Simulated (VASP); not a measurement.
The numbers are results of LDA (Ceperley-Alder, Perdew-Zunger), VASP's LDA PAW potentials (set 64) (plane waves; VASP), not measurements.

VASP ran on this input.

### KPOINTS
```
Automatic
0
gamma
6 6 4
0 0 0
```

INCAR:
```
# general
SYSTEM              = ZnS
PREC                = Accurate
ENCUT               = 500
LREAL               = .FALSE.
LASPH               = .TRUE.

# electronic loop
EDIFF               = 1E-6
NELM                = 100
ALGO                = Normal
LMAXMIX             = 4

# smearing
ISMEAR              = 0
SIGMA               = 0.05

# ions
IBRION              = 2
NSW                 = 30
ISIF                = 3
EDIFFG              = -0.01

# output
LWAVE               = .FALSE.
LCHARG              = .FALSE.

# other
LATTICE_CONSTRAINTS = .FALSE. .FALSE. .TRUE.
```

POSCAR:
```
ZnS
1
    3.8236401655     0.0000000000     0.0000000000
    0.0000000000     3.8236401655     0.0000000000
    0.0000000000     0.0000000000     5.1715280140
Zn S
2 2
Direct
  0.0000000000   0.0000000000   0.0000000000
  0.5000000000   0.5000000000   0.5000000000
  0.5000000000   0.0000000000   0.2500000000
  0.0000000000   0.5000000000   0.7500000000
```

POTCAR, in this order: Zn S (LDA.64 set). Program: vasp_std.

The run wrote:

**OUTCAR**
```
 ion  position               nearest neighbor table
   1  0.000  0.000  0.000-   3 2.31   4 2.31   4 2.31   3 2.31
   2  0.500  0.500  0.500-   3 2.31   4 2.31   3 2.31   4 2.31
   3  0.500  0.000  0.250-   1 2.31   2 2.31   2 2.31   1 2.31
   4  0.000  0.500  0.750-   1 2.31   2 2.31   1 2.31   2 2.31
  LATTYP: Found a simple tetragonal cell.
 ALAT       =     3.8236401655
 C/A-ratio  =     1.3525143032
 Subroutine PRICEL returns following result:
  LATTYP: Found a body centered tetragonal cell.
 ALAT       =     3.8236401655
 C/A-ratio  =     1.3525143032
 Subroutine GETGRP returns: Found  8 space group operations
The static configuration has the point symmetry D_2d.
The dynamic configuration has the point symmetry D_2d.
 Subroutine INISYM returns: Found  8 space group operations
 Subroutine IBZKPT returns following result:
 Found     30 irreducible k-points:

 Following reciprocal coordinates:
            Coordinates               Weight
  0.000000  0.000000  0.000000      1.000000
  0.166667  0.000000  0.000000      4.000000
  0.333333  0.000000  0.000000      4.000000
  0.500000  0.000000  0.000000      2.000000
...
```

OSZICAR:
```
       N       E                     dE             d eps       ncg     rms          rms(c)
DAV:   1     0.229812676896E+03    0.22981E+03   -0.17463E+04  1320   0.195E+03
DAV:   2     0.438304160656E+01   -0.22543E+03   -0.22009E+03  1380   0.375E+02
DAV:   3    -0.167875353837E+02   -0.21171E+02   -0.21088E+02  1554   0.118E+02
DAV:   4    -0.172577917092E+02   -0.47026E+00   -0.46987E+00  1554   0.183E+01
DAV:   5    -0.172665774865E+02   -0.87858E-02   -0.87849E-02  1574   0.244E+00    0.109E+01
DAV:   6    -0.164138987400E+02    0.85268E+00   -0.21144E+00  1968   0.452E+01    0.814E+00
DAV:   7    -0.164213133712E+02   -0.74146E-02   -0.18202E+00  1368   0.830E+00    0.340E+00
DAV:   8    -0.163970802100E+02    0.24233E-01   -0.91023E-02  1782   0.338E+00    0.113E+00
DAV:   9    -0.163958905872E+02    0.11896E-02   -0.18853E-02  1770   0.210E+00    0.284E-01
DAV:  10    -0.163959470848E+02   -0.56498E-04   -0.72849E-04  1632   0.304E-01    0.186E-01
DAV:  11    -0.163959653047E+02   -0.18220E-04   -0.92141E-05  1708   0.122E-01    0.840E-02
DAV:  12    -0.163959602438E+02    0.50609E-05   -0.18811E-05  1668   0.738E-02    0.165E-02
DAV:  13    -0.163959604084E+02   -0.16465E-06   -0.11818E-06   876   0.102E-02
   1 F= -.16395960E+02 E0= -.16395960E+02  d E =-.163960E+02
```

File OUTCAR:
```
------------------------ aborting loop because EDIFF is reached ----------------------------------------
  FORCE on cell =-STRESS in cart. coord.  units (eV):
  Direction    XX          YY          ZZ          XY          YZ          ZX
  --------------------------------------------------------------------------------------
  Total       -0.9078833     -0.9078833     -0.0308904      0.0000000      0.0000000      0.0000000
  in kB      -19.2383435    -19.2383435     -0.6545786      0.0000000      0.0000000      0.0000000
  external PRESSURE =     -13.0437552 kB  Pullay stress =       0.0000000 kB
  volume of cell :       75.61
      direct lattice vectors                 reciprocal lattice vectors
     3.823640166  0.000000000  0.000000000     0.261530886  0.000000000  0.000000000
     0.000000000  3.823640166  0.000000000     0.000000000  0.261530886  0.000000000
     0.000000000  0.000000000  5.171528014     0.000000000  0.000000000  0.193366447
  FREE ENERGIE OF THE ION-ELECTRON SYSTEM (eV)
  ---------------------------------------------------
  free  energy   TOTEN  =       -16.3959604084 eV

  energy  without entropy=      -16.3959604084  energy(sigma->0) =      -16.39596041

 reached required accuracy - stopping structural energy minimisation
```
(Selected blocks of OUTCAR.)

The compound is ZnS in the zinc blende structure. This cell is a film held at an in-plane strain of +2 % and +2 %.
